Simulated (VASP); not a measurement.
Input:

```
GaN
1.0
    0.00000     2.27507     2.27507
    2.27507     0.00000     2.27507
    2.27507     2.27507     0.00000
Ga N
1 1
Direct
  0.95605   0.04395   0.95605
  0.25000   0.25000   0.25000
```

Computed with PBE GGA, VASP's PBE PAW potentials (set 64) (plane waves; VASP). Numerical set-up: 600 eV cut-off, 10×10×10 Γ-centred mesh, Gaussian smearing of 0.050 eV, potentials Ga_d N.

Task: Which forces act on the atoms, in eV/Å?

Result: 
```
atom     Fx      Fy     Fz
----  -----  ------  -----
Ga1   0.000   2.139  0.000
N2    0.000  -2.139  0.000
```

Task: Give the stress tensor in GPa (positive for a compressed cell).

Result: 
```
 4.68   0.00  -9.77
 0.00   0.18   0.00
-9.77   0.00   4.68
```
The pressure is its mean diagonal, 3.18 GPa.

The compound is GaN in the zinc blende structure, a metastable form; wurtzite is the usual one. This cell was strained or had an atom moved on purpose.
